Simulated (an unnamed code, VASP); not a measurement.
## Cross-check of NbB2 (NbB2 strained to the junction's net) between VASP and the unnamed code

Wanted: the spread between two codes on one cell, functional and k mesh. The structure shown is the end of the unnamed-code relaxation below.

Main program and level: unnamed code; plane waves, with VASP 6.6.1 beside it; PBE.

## Step 1: The structure

It takes space group P6/mmm (No. 191, hexagonal). Conventional cell: a = 3.130 Å, b = 3.130 Å, c = 3.311 Å, α = 90.00°, β = 90.00°, γ = 120.00°. Nearest to Nb lie 12 B at 2.45 Å. B has 3 B at 1.81 Å and 6 Nb at 2.45 Å nearest. Farther neighbours are not listed.

Coordinates:

```cif
data_structure
_symmetry_space_group_name_H-M 'P6/mmm'
_symmetry_Int_Tables_number 191
_cell_length_a 3.1300
_cell_length_b 3.1300
_cell_length_c 3.3114
_cell_angle_alpha 90.000
_cell_angle_beta 90.000
_cell_angle_gamma 120.000
_cell_volume 28.10
loop_
_atom_site_label
_atom_site_type_symbol
_atom_site_symmetry_multiplicity
_atom_site_Wyckoff_symbol
_atom_site_fract_x
_atom_site_fract_y
_atom_site_fract_z
_atom_site_occupancy
Nb1 Nb 1 a 0.00000 0.00000 0.00000 1
B1 B 2 d 0.33333 0.66667 0.50000 1
```

## Step 2: unnamed code: relaxation, PBE

The unnamed code runs on its default PAW (the set named soft_2) files.

This run makes the geometry at which the two programs are then compared.

input.yaml

```yaml
crystal:
  lattice:
    - [3.13, 0.0, 0.0]
    - [-1.565, 2.7106595138, 0.0]
    - [0.0, 0.0, 3.3050546624]
  atoms:
    - { symbol: Nb, position: [0.0, 0.0, 0.0] }
    - { symbol: B, position: [0.3333333333, 0.6666666667, 0.5] }
    - { symbol: B, position: [0.6666666667, 0.3333333333, 0.5] }
kpoints:
  mp_grid: { grid: [12, 12, 10] }
scf:
  occupations: { method: fermi_dirac, width: 0.1 }
  max_iter: 150
hamiltonian:
  xc: pbe
relax:
  f_tol: 0.01
  max_steps: 40
  cell: { fix: [a, b, angles] }
```

Started as:

```
$ dft run input.yaml --threads 4 --pin off --max-ram 12288MiB --backend cpu --events-out ev --progress --plain --runs-dir out
```

Numbers of over 12 decimals in the logs are rounded to 6 here.

What it wrote:

```text
Engine: dft, aarch64-unknown-linux-gnu
Pseudopotentials: kind: paw
Pseudopotential: Nb, paw, valence charge 13, recommended cutoff 420 eV (normal), Nb.paw
Pseudopotential: B, paw, valence charge 3, recommended cutoff 420 eV (normal), B.paw
Functional definition: PBE
  parameter kappa = 0.804
  parameter beta = 0.066725
  exchange = pbe_x(kappa = kappa, mu = beta*pi^2/3)
  correlation = pbe_c(beta = beta)
Crystal: 3 atoms, lattice volume = 28.041 Å³
Basis set: ecut = 420 eV, 551 PW (Γ), exchange–correlation on 48×48×48 points (8 copies of the dense FFT grid, shifted against one another)
Bands: 14, of which v1, the nominal top of the filled ones, is band 10 counted from 1 (9 counted from 0)
Symmetry: 24 space group operations
Space group: P6/mmm (ITA 191), of the structure as read, at distance tolerance 3.0e-5 Å
k-points: 114 of 1440
Non-local potential: Nb, projectors of the file, l = 0: 3, l = 1: 2, l = 2: 2, l = 3: 1
Non-local potential: B, projectors of the file, l = 0: 2, l = 1: 2, l = 2: 1
PAW form: soft (Blöchl's): semilocal exchange-correlation on the pseudo side does not see the compensation charge
PAW one-centre angular grid: Nb, 590 points (default); XC on 64 Gauss nodes
PAW one-centre angular grid: B, 110 points (default); XC on 64 Gauss nodes
Initial density: superposition of atomic densities (neutral atoms: chi_scale 0, normalization atom), corrected by the library's trained network
Initial wavefunctions: pseudopotential atomic-orbital guess
Functional: x = pbe(κ = 0.804, μ = 0.219515), c = pbe(β = 0.066725)
SCF iter   1: F=—  HF=-4866.319786 eV  |F-HF|=—  |Δ(HF+E_count)|=         —  Δρ=1.46e-3  dr2=3.73e-4  ethr=1.77e-3  ⟨swp⟩=5.1  Hψ=8452  notcnv=0
preconditioner: auto → none  [metal: Δε(μ)=0.022 eV  Ē_g=9.261 eV  σ=0.100 eV  W_gap=0.06  n_scr=8 (ndim 8)  ℏωp=23.3 eV  f_vac=0.000  D(μ)=0.99/eV (n_scr^D=8)  sad-step TF]
SCF iter   2: F=—  HF=-4866.319559 eV  |F-HF|=—  |Δ(HF+E_count)|=   2.27e-4  Δρ=8.79e-4  dr2=1.73e-4  ethr=1.96e-6  ⟨swp⟩=2.0  Hψ=2905  notcnv=0
SCF iter   3: F=—  HF=-4866.319559 eV  |F-HF|=—  |Δ(HF+E_count)|=   1.95e-7  Δρ=2.66e-4  dr2=1.13e-5  ethr=9.10e-7  ⟨swp⟩=2.0  Hψ=2518  notcnv=0
SCF iter   4: F=—  HF=-4866.319557 eV  |F-HF|=—  |Δ(HF+E_count)|=   2.26e-6  Δρ=8.74e-5  dr2=1.05e-6  ethr=5.96e-8  ⟨swp⟩=2.1  Hψ=2573  notcnv=0
SCF iter   5: F=—  HF=-4866.319556 eV  |F-HF|=—  |Δ(HF+E_count)|=   3.26e-7  Δρ=2.68e-5  dr2=1.12e-7  ethr=5.52e-9  ⟨swp⟩=2.0  Hψ=2679  notcnv=0
SCF iter   6: F=-4866.319556 eV  HF=-4866.319556 eV  |F-HF|=5.11e-9  |Δ(HF+E_count)|=   4.85e-8  Δρ=7.81e-6  dr2=7.62e-9  ethr=5.26e-10  ⟨swp⟩=4.0  Hψ=4654  notcnv=0
SCF 1 converged in 6 iterations: F = -4866.319556 eV  dr2 = 7.62e-9
  greatest PAW one-centre occupation: 0.998 electrons in one spin orbital (limit 2), on the Nb atom at site 0 (counted from 0), in its partial waves of l = 0
relax step   1: F+E_penalty+E_count = -4866.31955618 eV  Δ(F+E_penalty+E_count) = +0.000e0 eV  max|allowed force component| = 1.542e-16 eV/Å  Δτ_max = 0.0000 Å  P = -2.125 GPa  Ω = 28.041 Å³  fix = [a, b, alpha, beta, gamma]  reactions: a -3.618, b -3.618 GPa  (6 SCF iters, dr2 threshold 1.00e-7 eV, accepted)
[...]
relax step   2: F+E_penalty+E_count = -4866.31958553 eV  Δ(F+E_penalty+E_count) = -2.935e-5 eV  max|allowed force component| = 1.542e-16 eV/Å  Δτ_max = 0.0000 Å  P = -2.830 GPa  Ω = 28.116 Å³  energy of the carried Pulay correction = -9.278e-5 eV  fix = [a, b, alpha, beta, gamma]  reactions: a -4.076, b -4.076 GPa  (6 SCF iters, dr2 threshold 3.00e-7 eV, accepted)
[...]
relax step   3: F+E_penalty+E_count = -4866.31963413 eV  Δ(F+E_penalty+E_count) = -4.859e-5 eV  max|allowed force component| = 1.542e-16 eV/Å  Δτ_max = 0.0000 Å  P = -2.632 GPa  Ω = 28.095 Å³  energy of the carried Pulay correction = -6.668e-5 eV  fix = [a, b, alpha, beta, gamma]  reactions: a -3.948, b -3.948 GPa  (6 SCF iters, dr2 threshold 2.86e-7 eV, accepted)
[...]
relax step   4: F+E_penalty+E_count = -4866.31970851 eV  Δ(F+E_penalty+E_count) = -7.439e-5 eV  max|allowed force component| = 1.419e-16 eV/Å  Δτ_max = 0.0000 Å  P = -2.629 GPa  Ω = 28.095 Å³  fix = [a, b, alpha, beta, gamma]  reactions: a -3.946, b -3.946 GPa  stress off target by 3.54e-3 GPa on what of the cell is left free  SCF on the basis re-selected at this cell (its energy is not comparable with the rows above)  (7 SCF iters)
basis re-selected at this cell: Δ(F+E_penalty+E_count) = -7.439e-5 eV, ΔP = +0.003 GPa vs the last step (what re-selecting the basis moved, of the pressure what is left beyond the Pulay correction that the steps carried, after the strain that the cell walked since its last selection, with what the two solves' SCF thresholds leave and, on support functions, any second-order correction that the steps lacked; it is no m [...]
SCF converged after 7 iterations
Free energy (F): -4866.319709 eV
Harris-Foulkes:  -4866.319709 eV  (|F-HF|=0.00e0)
Internal energy: -4866.287421 eV  (E = F + TS)
E sigma→0 (E₀):  -4866.303565 eV
Entropy (-TS):   -0.032287 eV (-10.762 meV/atom)
Fermi energy:    18.186719 eV
--- Per-component energies (eV) ---
  E_band       = -24.119282
  E_kinetic    = 496.018934
  E_local      = -716.925833  (includes V_loc(G=0)·N_el)
  E_nonlocal   = 140.419894
  E_hartree    = 230.585774
  E_xc         = -242.175711
  E_vxc        = -292.506578  (∫ρ·V_xc dr)
  E_paw        = -3230.243179  (= ΣΔE_a)
  E_vpaw       = -112.297251  (= ΣTr[D̂ρ^β])
  E_aug_tail   = 0.000004  (compensation charges beyond the density's cutoff)
  E_ewald      = -1543.967304
  E_smearing   = -0.032287  (= −TS)
  E_closure    = 0.000000  (closes the sum)
  Σ components = -4866.319709   (vs F -4866.319709, Δ=0.00e0)
--- Forces (eV/Å), atoms counted from 1 ---
  atom   1  Nb    -0.00000000    -0.00000000     0.00000000
  atom   2  B      0.00000000    -0.00000000     0.00000000
  atom   3  B      0.00000000     0.00000000     0.00000000
  max |Σ_I F_I| component: 1.85e-17 eV/Å
--- Stress (GPa, compression-positive) ---
       -3.945965       0.000000       0.000000
        0.000000      -3.945965       0.000000
        0.000000       0.000000       0.003540
  P = ⅓ Tr σ = -2.6295 GPa (-26.295 kbar)
--- Relaxed structure (3 steps of the walk, 3 accepted, 1 SCFs on fresh bases) ---
  F+E_penalty+E_count = -4866.31970851 eV   max|allowed force component| = 1.419e-16 eV/Å   (the final SCF, on the basis selected at the relaxed cell)
  cell:  # Å, volume = 28.0952 Å³
    - [3.130000, 0, 0.0]
    - [-1.565000, 2.710660, 0.0]
    - [0.0, 0.0, 3.311410]
  atoms:
    - { symbol: Nb, position: [0, 0, 0.0] }
    - { symbol: B, position: [0.333333, 0.666667, 0.5] }
    - { symbol: B, position: [0.666667, 0.333333, 0.5] }
```

Elapsed: 2.2 s, on 4 threads of Arm Neoverse V2, shared host; peak memory 0.35 GiB.

In the SCF lines HF is the Harris–Foulkes energy and dr2 the Hartree energy of the density residual, in eV; the loop may stop once dr2 is under the threshold and the program's other checks hold. Hψ counts applications of the Hamiltonian.

## Step 3: VASP: single point, PBE

The same cell, functional, mesh and smearing now go to VASP, with its own data sets.

Lines of VASP's logs that name or quote its potential files are left out.

INCAR

```
SYSTEM = NbB2
ALGO = Normal
EDIFF = 1E-7
ENCUT = 520
GGA = PE
ISIF = 2
ISMEAR = -1
LASPH = .True.
LCHARG = .True.
LELF = .True.
LREAL = .False.
LVHAR = .True.
LWAVE = .False.
NBANDS = 16
NELM = 80
PREC = Accurate
SIGMA = 0.1
```

POSCAR

```
NbB2
1.0
    3.1300000000      0.0000000000      0.0000000000
   -1.5650000000      2.7106595138      0.0000000000
    0.0000000000      0.0000000000      3.3114101472
Nb B
1 2
Direct
    0.0000000000      0.0000000000      0.0000000000
    0.3333333333      0.6666666667      0.5000000000
    0.6666666667      0.3333333333      0.5000000000
```

KPOINTS

```
k-points
0
Gamma
  12 12 10
  0 0 0
```

PAW data sets: Nb_sv and B (PBE family, release 64).

Started as:

```
$ mpirun -np 1 vasp_std > vasp.out
```

What it wrote:

```text
[banner, memory and clock lines left out]
POSCAR found type information on POSCAR NbB
 POSCAR found :  2 types and       3 ions
 LDA part: xc-table for (Slater+PW92), standard interpolation
 POSCAR, INCAR and KPOINTS ok, starting setup
 FFT: planning ... GRIDC
 FFT: planning ... GRID_SOFT
 FFT: planning ... GRID
 WAVECAR not read
 entering main loop
N       E                     dE             d eps       ncg     rms          rms(c)
DAV:   1     0.138522007249E+03    0.13852E+03   -0.99696E+03  3648   0.117E+03
DAV:   2    -0.228231507086E+02   -0.16135E+03   -0.15638E+03  4512   0.393E+02
DAV:   3    -0.289320385475E+02   -0.61089E+01   -0.59979E+01  5880   0.651E+01
DAV:   4    -0.291187949606E+02   -0.18676E+00   -0.18655E+00  4728   0.103E+01
DAV:   5    -0.291238988839E+02   -0.51039E-02   -0.50947E-02  5880   0.148E+00    0.115E+01
DAV:   6    -0.258150337528E+02    0.33089E+01   -0.12931E+01  5824   0.262E+01    0.272E+00
DAV:   7    -0.258402232967E+02   -0.25190E-01   -0.47798E-01  4424   0.596E+00    0.188E+00
DAV:   8    -0.258408022901E+02   -0.57899E-03   -0.55091E-02  6480   0.200E+00    0.251E-01
DAV:   9    -0.258401080245E+02    0.69427E-03   -0.67265E-03  5488   0.732E-01    0.134E-01
DAV:  10    -0.258400528257E+02    0.55199E-04   -0.45844E-04  4712   0.205E-01    0.454E-02
DAV:  11    -0.258400562718E+02   -0.34461E-05   -0.47879E-05  5208   0.695E-02    0.159E-02
DAV:  12    -0.258400563138E+02   -0.42009E-07   -0.54182E-06  5760   0.188E-02    0.330E-03
DAV:  13    -0.258400562377E+02    0.76075E-07   -0.24751E-07  4344   0.445E-03
   1 F= -.25840056E+02 E0= -.25823919E+02  d E =-.322741E-01
```

Parts of OUTCAR (step 3):

```text
 ion  position               nearest neighbor table
   1  0.000  0.000  0.000-   2 2.45   3 2.45   2 2.45   3 2.45   2 2.45   2 2.45   3 2.45   3 2.45
                             3 2.45   3 2.45   2 2.45   2 2.45
   2  0.333  0.667  0.500-   3 1.81   3 1.81   3 1.81   1 2.45   1 2.45   1 2.45   1 2.45   1 2.45
                             1 2.45
   3  0.667  0.333  0.500-   2 1.81   2 1.81   2 1.81   1 2.45   1 2.45   1 2.45   1 2.45   1 2.45
                             1 2.45

----------------------------------------------------------------------------------------

  volume of cell :      28.0952

  direct lattice vectors                    reciprocal lattice vectors
     3.130000000  0.000000000  0.000000000     0.319488818  0.184456955  0.000000000
    -1.565000000  2.710659514  0.000000000     0.000000000  0.368913910  0.000000000
     0.000000000  0.000000000  3.311410147     0.000000000  0.000000000  0.301986150

 Following reciprocal coordinates:
            Coordinates               Weight
  0.000000  0.000000  0.000000      1.000000
  0.083333 -0.000000  0.000000      6.000000
  0.166667 -0.000000  0.000000      6.000000
  0.250000  0.000000  0.000000      6.000000
  0.333333  0.000000  0.000000      6.000000
  0.416667 -0.000000  0.000000      6.000000
  0.500000  0.000000  0.000000      3.000000
  0.083333  0.083333  0.000000      6.000000
  0.166667  0.083333  0.000000     12.000000
  0.250000  0.083333  0.000000     12.000000
  0.333333  0.083333  0.000000     12.000000
  0.416667  0.083333  0.000000     12.000000
  0.166667  0.166667  0.000000      6.000000
  0.250000  0.166667  0.000000     12.000000
  0.333333  0.166667  0.000000     12.000000
  0.416667  0.166667  0.000000      6.000000
  0.250000  0.250000  0.000000      6.000000
  0.333333  0.250000  0.000000     12.000000
  0.333333  0.333333  0.000000      2.000000
  0.000000  0.000000  0.100000      2.000000
  0.083333 -0.000000  0.100000     12.000000
[...]
10      11.7687      1.99352
     11      14.1929      0.00000
     12      15.1941      0.00000
     13      15.2008      0.00000
     14      18.7698      0.00000
     15      19.9042      0.00000
     16      20.6315      0.00000

 k-point    13 :       0.1667    0.1667    0.0000
  band No.  band energies     occupation
      1     -43.4056      2.00000
      2     -19.6106      2.00000
      3     -19.5379      2.00000
      4     -19.3446      2.00000
      5      -0.2994      2.00000
      6       5.4535      2.00000
      7       7.1309      2.00000
      8       7.9323      2.00000
      9       9.4721      2.00000
     10      12.1175      1.80788
     11      12.5620      0.19889
     12      14.5956      0.00000
     13      16.4502      0.00000
     14      17.9071      0.00000
     15      19.0053      0.00000
     16      20.0058      0.00000

 k-point    14 :       0.2500    0.1667    0.0000
  band No.  band energies     occupation
      1     -43.3884      2.00000
      2     -19.7245      2.00000
      3     -19.5126      2.00000
      4     -19.4104      2.00000
      5       0.5083      2.00000
      6       4.6060      2.00000
      7       6.4410      2.00000
      8       7.7405      2.00000
      9      10.0114      2.00000
     10      11.3271      1.99992
     11      12.3654      0.88184
     12      15.1796      0.00000
     13      16.9698      0.00000
     14      18.5495      0.00000
     15      19.1993      0.00000
     16      21.1472      0.00000

 k-point    15 :       0.3333    0.1667    0.0000
  band No.  band energies     occupation
      1     -43.3758      2.00000
      2     -19.8045      2.00000
      3     -19.4941      2.00000
      4     -19.4605      2.00000
      5       1.4586      2.00000
      6       3.6116      2.00000
      7       5.9927      2.00000
      8       7.6639      2.00000
      9      10.1671      2.00000
     10      10.7433      2.00000
     11      12.9421      0.00492
     12      15.1478      0.00000
     13      16.8705      0.00000
     14      19.5712      0.00000
     15      19.8335      0.00000
     16      21.0919      0.00000

 [... further k-points ...]

------------------------ aborting loop because EDIFF is reached ----------------------------------------

  FORCE on cell =-STRESS in cart. coord.  units (eV):
  Direction    XX          YY          ZZ          XY          YZ          ZX
  --------------------------------------------------------------------------------------
  augment    21.50869    21.50869    20.90990     0.00000     0.00000     0.00000
  -------------------------------------------------------------------------------------
  Total       -0.7439911     -0.7439911     -0.0765134     -0.0000000      0.0000000      0.0000000
  in kB      -42.4273618    -42.4273618     -4.3633074     -0.0000000      0.0000000      0.0000000
  external PRESSURE =     -29.7393436 kB  Pullay stress =       0.0000000 kB

 VOLUME and BASIS-vectors are now :
 -----------------------------------------------------------------------------
  energy-cutoff  :      520.00
  volume of cell :       28.10
      direct lattice vectors                 reciprocal lattice vectors
     3.130000000  0.000000000  0.000000000     0.319488818  0.184456955  0.000000000
    -1.565000000  2.710659514  0.000000000     0.000000000  0.368913910  0.000000000
     0.000000000  0.000000000  3.311410147     0.000000000  0.000000000  0.301986150

 POSITION                                       TOTAL-FORCE (eV/Angst)
 -----------------------------------------------------------------------------------
      0.00000      0.00000      0.00000        -0.000000      0.000000      0.000000
     -0.00000      1.80711      1.65571         0.000000     -0.000000      0.000000
      1.56500      0.90355      1.65571        -0.000000      0.000000      0.000000
 -----------------------------------------------------------------------------------
    total drift:                               -0.000000      0.000000     -0.000000

  FREE ENERGIE OF THE ION-ELECTRON SYSTEM (eV)
  ---------------------------------------------------
  free  energy   TOTEN  =       -25.8400562377 eV

  energy  without entropy=      -25.8077821251  energy(sigma->0) =      -25.82391918

[... 9 further parts left out ...]
```

The run ends at a pressure of -2.97 GPa.

## Step 4: Side by side

Known differences besides the potentials themselves: the cutoff is 420 eV in the unnamed code and 520 eV in VASP; the unnamed code's pressure holds a Pulay correction, VASP's none. Total energies have different zeros and are not compared.

Compared:

```
      quantity  unnamed  VASP  difference
pressure (GPa)   -2.63  -2.97       +0.34
```

## Step 5: Results

- difference in pressure (single point, PBE): 0.34 GPa

The difference in pressure is 0.34 GPa (single point, PBE), within the 1 GPa picked in this series as the mark of a large difference. 1 further pair of this series is not shown here. How closely two codes agree says nothing of how well the functional describes the real material.

[Lines on the potential files, build, host, timing and source positions are cut from VASP's logs without a mark.]

[Logs are printed without paths, hosts, clocks, repeated set-up lines and the standing remarks that a program may print on its own settings, such as how far it seeks lower states.]

[Hosts, paths, dates, database ids (printed as entryN), source tags and the programs' standing remarks are cut or masked in the printed files.]

[VASP runs that did not converge can be left out without a line of their own.]
